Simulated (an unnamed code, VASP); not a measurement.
# Cross-check of GaCuSe2 (alpha-NaFeO2 type (invented)) between VASP and the unnamed code

Wanted: the spread between two codes on one cell, functional and k mesh. The cell is generated by rule, not measured, and may not be a known phase. The cell is taken from a series of runs on this material, whose earlier steps may have relaxed, scaled, displaced or heated it; both programs get it as it stands.

Method: plane waves, with VASP 6.6.1 beside it; LDA, in the unnamed code.

## Step 1: Starting point

The structure is trigonal, space group R-3m (No. 166). The conventional cell has a = 3.657 Å, b = 3.657 Å, c = 17.802 Å, α = 90.00°, β = 90.00°, γ = 120.00°. Nearest to Cu lie 6 Se at 2.54 Å. Nearest to Ga lie 6 Se at 2.62 Å. Nearest to Se lie 3 Cu at 2.54 Å and 3 Ga at 2.62 Å. Farther neighbours and most contacts between anions are not listed.

## Step 2: unnamed code: relaxation of cell and atoms, LDA

The unnamed code runs on its default PAW (the set named soft_2) files.

The relaxed volume is the usual yardstick between codes: in a stiff, nearly cubic crystal its relative difference is about their pressure difference at one cell divided by the bulk modulus.

File input.yaml:

```yaml
crystal:
  lattice:
    - [1.8285211654, 1.0556971871, 5.9338985592]
    - [-1.8285211654, 1.0556971871, 5.9338985592]
    - [0.0, -2.1113943741, 5.9338985592]
  atoms:
    - { symbol: Cu, position: [1.0, 0.0, 0.0] }
    - { symbol: Ga, position: [0.5, 0.5, 0.5] }
    - { symbol: Se, position: [0.2538429902, 0.2538429902, 0.2538429902] }
    - { symbol: Se, position: [0.7461570098, 0.7461570098, 0.7461570098] }
kpoints:
  mp_grid: { grid: [15, 15, 15] }
hamiltonian:
  xc: lda
scf:
  occupations: { method: gaussian, width: 0.1 }
output:
  forces: true
  stress: true
  eigenvalues: true
relax:
  adjacent_minimum: "off"
  f_tol: 0.005
  max_steps: 80
  cell: { stress_tol: 0.05 }
```

The run is started by

```
dft run input.yaml --threads 2 --pin off --max-ram 5120MiB --backend cpu --events-out ev --progress --plain --runs-dir out
```

Numbers of over 12 decimals in the logs are rounded to 6 here.

Log:

```text
basis.fft_grid_basis auto: the FFT boxes are laid along the combinations [[1, 0, -1], [0, 1, -1], [0, 0, 1]] of the cell's own vectors, 3.657, 3.657 and 6.298 Å long. The dense box has 25×25×45 points. Along the cell's own vectors, as sized, it would have 45×45×45, 3.24 times as many. Of the 12 symmetry operations that the crystal satisfies within crystal.symmetry.tolerance (time reversal apart; of a slab, those that [...]
Engine: dft, x86_64-unknown-linux-gnu
Pseudopotentials: kind: paw
Pseudopotential: Cu, paw, valence charge 19, recommended cutoff 420 eV (normal), Cu.paw
Pseudopotential: Ga, paw, valence charge 13, recommended cutoff 420 eV (normal), Ga.paw
Pseudopotential: Se, paw, valence charge 16, recommended cutoff 420 eV (normal), Se.paw
Functional definition: SPW92
  exchange = slater_x
  correlation = pw_c
Crystal: 4 atoms, lattice volume = 68.728 Å³
Basis set: ecut = 420 eV, 1297 PW (Γ), FFT grids on a1−a3, a2−a3, a3
Bands: 39, of which v1, the nominal top of the filled ones, is band 32 counted from 1 (31 counted from 0)
Symmetry: 12 space group operations
Space group: R-3m (ITA 166), of the structure as read, at distance tolerance 4.1e-5 Å
k-points: 344 of 3375
Non-local potential: Cu, projectors of the file, l = 0: 3, l = 1: 2, l = 2: 3, l = 3: 1
Non-local potential: Ga, projectors of the file, l = 0: 2, l = 1: 2, l = 2: 3, l = 3: 1
Non-local potential: Se, projectors of the file, l = 0: 2, l = 1: 2, l = 2: 3, l = 3: 1
PAW form: soft (Blöchl's): semilocal exchange-correlation on the pseudo side does not see the compensation charge
PAW frozen core: Cu, regenerated for the run's functional, and the local potential with it (the file was generated under x = pbe(κ = 0.804, μ = 0.219515), c = pbe(β = 0.066725))
PAW frozen core: Ga, regenerated for the run's functional, and the local potential with it (the file was generated under x = pbe(κ = 0.804, μ = 0.219515), c = pbe(β = 0.066725))
PAW frozen core: Se, regenerated for the run's functional, and the local potential with it (the file was generated under x = pbe(κ = 0.804, μ = 0.219515), c = pbe(β = 0.066725))
PAW one-centre angular grid: Cu, 590 points (default); XC on 64 Gauss nodes
PAW one-centre angular grid: Ga, 590 points (default); XC on 64 Gauss nodes
PAW one-centre angular grid: Se, 590 points (default); XC on 64 Gauss nodes
Initial density: superposition of atomic densities (neutral atoms: chi_scale 0, normalization atom), corrected by the library's trained network
Initial wavefunctions: pseudopotential atomic-orbital guess
Functional: x = slater, c = lda
SCF iter   1: F=—  HF=-21030.314374 eV  |F-HF|=—  |Δ(HF+E_count)|=         —  Δρ=1.34e-2  dr2=5.54e-2  ethr=1.77e-3  ⟨swp⟩=5.3  Hψ=45760  notcnv=0  defer=63
preconditioner: auto → Kerker (q_TF=auto, 2.696 Å⁻¹)  [metal: Δε(μ)=0.002 eV  Ē_g=12.804 eV  σ=0.100 eV  W_gap=0.01  n_scr=28 (ndim 8)  ℏωp=26.9 eV  f_vac=0.004  D(μ)=1.81/eV (n_scr^D=16)]
SCF iter   2: F=—  HF=-21030.303742 eV  |F-HF|=—  |Δ(HF+E_count)|=   1.06e-2  Δρ=3.64e-3  dr2=4.95e-3  ethr=8.66e-5  ⟨swp⟩=2.0  Hψ=20302  notcnv=0  defer=214
SCF iter   3: F=—  HF=-21030.302739 eV  |F-HF|=—  |Δ(HF+E_count)|=   1.00e-3  Δρ=2.53e-3  dr2=2.36e-3  ethr=7.74e-6  ⟨swp⟩=1.2  Hψ=12848  notcnv=0  defer=214
SCF iter   4: F=—  HF=-21030.302064 eV  |F-HF|=—  |Δ(HF+E_count)|=   6.75e-4  Δρ=3.30e-4  dr2=1.07e-4  ethr=3.69e-6  ⟨swp⟩=2.0  Hψ=13289  notcnv=0  defer=214
SCF iter   5: F=—  HF=-21030.302047 eV  |F-HF|=—  |Δ(HF+E_count)|=   1.71e-5  Δρ=1.95e-4  dr2=3.13e-5  ethr=1.67e-7  ⟨swp⟩=2.0  Hψ=22333  notcnv=0  defer=214
SCF iter   6: F=—  HF=-21030.302035 eV  |F-HF|=—  |Δ(HF+E_count)|=   1.20e-5  Δρ=6.52e-5  dr2=4.66e-6  ethr=4.89e-8  ⟨swp⟩=2.0  Hψ=19679  notcnv=0  defer=214
SCF iter   7: F=—  HF=-21030.302033 eV  |F-HF|=—  |Δ(HF+E_count)|=   2.34e-6  Δρ=3.30e-5  dr2=1.28e-6  ethr=7.28e-9  ⟨swp⟩=2.0  Hψ=18906  notcnv=0  defer=214
SCF iter   8: F=—  HF=-21030.302033 eV  |F-HF|=—  |Δ(HF+E_count)|=  5.49e-10  Δρ=1.88e-5  dr2=4.16e-7  ethr=2.01e-9  ⟨swp⟩=2.2  Hψ=20716  notcnv=0  defer=214
SCF iter   9: F=-21030.302033 eV  HF=-21030.302033 eV  |F-HF|=3.52e-8  |Δ(HF+E_count)|=   8.47e-8  Δρ=4.43e-6  dr2=4.25e-8  ethr=1.56e-10  ⟨swp⟩=7.7  Hψ=66820  notcnv=0
SCF 1 converged in 9 iterations: F = -21030.302033 eV  dr2 = 4.25e-8
  greatest PAW one-centre occupation: 1.000 electrons in one spin orbital (limit 2), on the Cu atom at site 0 (counted from 0), in its partial waves of l = 0
relax step   1: F+E_penalty+E_count = -21030.30203272 eV  Δ(F+E_penalty+E_count) = +0.000e0 eV  max|allowed force component| = 4.293e-3 eV/Å  Δτ_max = 0.0000 Å  P = -0.015 GPa  Ω = 68.728 Å³  (9 SCF iters, dr2 threshold 1.00e-7 eV, accepted)
Initial density: handed on by an earlier stage of this run
Initial wavefunctions: pseudopotential atomic-orbital guess (no wavefunctions were taken with the density)
iter 1 solved again at ethr=3.08e-8 eV; its pass at ethr=3.10e-3 eV (dr2=1.97e-5 eV) is discarded
SCF iter   1: F=—  HF=-21030.302032 eV  |F-HF|=—  |Δ(HF+E_count)|=         —  Δρ=4.46e-6  dr2=4.24e-8  ethr=3.08e-8  ⟨swp⟩=3.0  Hψ=83784  notcnv=0
preconditioner: auto → Kerker (q_TF=auto, 2.696 Å⁻¹)  [metal: Δε(μ)=0.012 eV  Ē_g=12.827 eV  σ=0.100 eV  W_gap=0.07  n_scr=28 (ndim 8)  ℏωp=26.9 eV  f_vac=0.002  D(μ)=1.73/eV (n_scr^D=16)]
SCF iter   2: F=—  HF=-21030.302033 eV  |F-HF|=—  |Δ(HF+E_count)|=   4.85e-7  Δρ=5.60e-6  dr2=3.69e-8  ethr=6.63e-11  ⟨swp⟩=2.1  Hψ=23038  notcnv=0
SCF iter   3: F=—  HF=-21030.302033 eV  |F-HF|=—  |Δ(HF+E_count)|=   1.97e-9  Δρ=2.45e-6  dr2=1.46e-8  ethr=5.77e-11  ⟨swp⟩=1.0  Hψ=13416  notcnv=0
SCF iter   4: F=—  HF=-21030.302033 eV  |F-HF|=—  |Δ(HF+E_count)|=   2.76e-9  Δρ=6.60e-7  dr2=1.26e-9  ethr=2.28e-11  ⟨swp⟩=2.0  Hψ=16306  notcnv=0
SCF iter   5: F=—  HF=-21030.302033 eV  |F-HF|=—  |Δ(HF+E_count)|=  1.75e-10  Δρ=5.12e-7  dr2=3.86e-10  ethr=1.96e-12  ⟨swp⟩=2.0  Hψ=24048  notcnv=0
SCF iter   6: F=—  HF=-21030.302033 eV  |F-HF|=—  |Δ(HF+E_count)|=  1.20e-10  Δρ=2.55e-7  dr2=3.67e-11  ethr=1.00e-12  ⟨swp⟩=4.0  Hψ=58494  notcnv=0
SCF iter   7: F=-21030.302033 eV  HF=-21030.302033 eV  |F-HF|=7.28e-12  |Δ(HF+E_count)|=  1.82e-11  Δρ=5.09e-8  dr2=1.78e-12  ethr=1.00e-12  ⟨swp⟩=4.2  Hψ=47672  notcnv=0
SCF 2 converged in 7 iterations: F = -21030.302033 eV  dr2 = 1.78e-12
relax step   2: F+E_penalty+E_count = -21030.30203275 eV  Δ(F+E_penalty+E_count) = -2.961e-8 eV  max|allowed force component| = 4.322e-3 eV/Å  Δτ_max = 0.0000 Å  P = -0.015 GPa  Ω = 68.728 Å³  stress off target by 1.67e-2 GPa  SCF on the basis re-selected at this cell (its energy is not comparable with the rows above)  (7 SCF iters)
basis re-selected at this cell: Δ(F+E_penalty+E_count) = -2.961e-8 eV, ΔP = +0.000 GPa vs the last step (what re-selecting the basis moved, of the pressure what is left beyond the Pulay correction that the steps carried, after the strain that the cell walked since its last selection, with what the two solves' SCF thresholds leave and, on support functions, any second-order correction that the steps lacked; it is no m [...]
SCF converged after 7 iterations
Free energy (F): -21030.302033 eV
Harris-Foulkes:  -21030.302033 eV  (|F-HF|=7.28e-12)
Internal energy: -21030.293397 eV  (E = F + TS)
E sigma→0 (E₀):  -21030.297715 eV
Entropy (-TS):   -0.008636 eV (-2.159 meV/atom)
Fermi energy:    11.874461 eV
--- Per-component energies (eV) ---
  E_band       = -1113.756124
  E_kinetic    = 657.879107
  E_local      = -10815.669592  (includes V_loc(G=0)·N_el)
  E_nonlocal   = -349.235004
  E_hartree    = 5108.348747
  E_xc         = -366.210431
  E_vxc        = -372.558510  (∫ρ·V_xc dr)
  E_paw        = -7166.483774  (= ΣΔE_a)
  E_vpaw       = -450.868484  (= ΣTr[D̂ρ^β])
  E_aug_tail   = -0.001148  (compensation charges beyond the density's cutoff)
  E_ewald      = -8105.534167
  E_core_change = 6.612865  (= ΣΔE_core)
  E_smearing   = -0.008636  (= −TS)
  E_closure    = -0.000000  (closes the sum)
  Σ components = -21030.302033   (vs F -21030.302033, Δ=0.00e0)
--- Forces (eV/Å), atoms counted from 1 ---
  atom   1  Cu     0.00000000    -0.00000000     0.00000000
  atom   2  Ga     0.00000000     0.00000000     0.00000000
  atom   3  Se    -0.00000000     0.00000000     0.00432158
  atom   4  Se     0.00000000    -0.00000000    -0.00432158
  max |Σ_I F_I| component: 1.16e-18 eV/Å
--- Stress (GPa, compression-positive) ---
       -0.014220       0.000000       0.000000
        0.000000      -0.014220      -0.000000
        0.000000      -0.000000      -0.016739
  P = ⅓ Tr σ = -0.0151 GPa (-0.151 kbar)
--- Band table (eV; the first three rows and the last of 344) ---
  k-point 0: bands = [... 28 lower, 10.8558, 10.8655, 11.9898, 11.9898, 12.1706, 14.5855, 15.8495, 15.8495, ... 3 higher]
  k-point 1: bands = [... 28 lower, 10.8305, 10.8858, 11.5057, 11.8689, 12.8019, 14.9309, 15.6778, 16.0478, ... 3 higher]
  k-point 2: bands = [... 28 lower, 10.5030, 10.7573, 11.0186, 11.5777, 13.6347, 14.8915, 16.2528, 16.5532, ... 3 higher]
  k-point 343: bands = [... 28 lower, 10.5997, 10.7476, 11.5379, 11.8849, 14.6321, 15.2959, 16.5061, 16.8664, ... 3 higher]
--- Relaxed structure (1 steps of the walk, 1 accepted, 1 SCFs on fresh bases) ---
  F+E_penalty+E_count = -21030.30203275 eV   max|allowed force component| = 4.322e-3 eV/Å   (the final SCF, on the basis selected at the relaxed cell)
  cell:  # Å, volume = 68.7275 Å³
    - [1.828521, 1.055697, 5.933899]
    - [-1.828521, 1.055697, 5.933899]
    - [0.0, -2.111394, 5.933899]
  atoms:
    - { symbol: Cu, position: [1.000000, 0.0, 0.0] }
    - { symbol: Ga, position: [0.500000, 0.500000, 0.5] }
    - { symbol: Se, position: [0.2538429902, 0.2538429902, 0.253843] }
    - { symbol: Se, position: [0.746157, 0.746157, 0.746157] }
```

Run time: 33 s. Hardware: 2 threads of Intel Xeon Platinum 8488C (Sapphire Rapids), shared host; peak memory 0.97 GiB.

(Continued in part 2 of 2.)

[Lines on the potential files, build, host, timing and source positions are cut from VASP's logs without a mark.]

[Logs are printed without paths, hosts, clocks, repeated set-up lines and the standing remarks that a program may print on its own settings, such as how far it seeks lower states.]

[Hosts, paths, dates, database ids (printed as entryN), source tags and the programs' standing remarks are cut or masked in the printed files.]

[VASP runs that did not converge can be left out without a line of their own.]
